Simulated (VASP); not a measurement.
Take LiI (rock salt), without spin-orbit terms, in VASP with PAW potentials, and its band gap. mBJ is a potential without an energy functional, so only the levels count.

### Question
One run gives 5.42 eV. Which level is it?
(A) PBE0 (starting cell)
(B) Hartree-Fock (starting cell)
(C) mBJ (TB09) (starting cell)
(D) SCAN (own cell)

### Answer
C, mBJ (TB09) (starting cell).  The others give 11.33 (Hartree-Fock (starting cell)), 5.03 (SCAN (own cell)), 5.92 (PBE0 (starting cell)).

Only levels that ran to the end are used. Left out are those held back, those with too coarse a band path, GW runs whose mesh misses a band edge, hybrids' fits of cells that aren't cubic and levels without matching references; a question may draw on a part of the rest.

The compound is LiI in the rock salt structure.
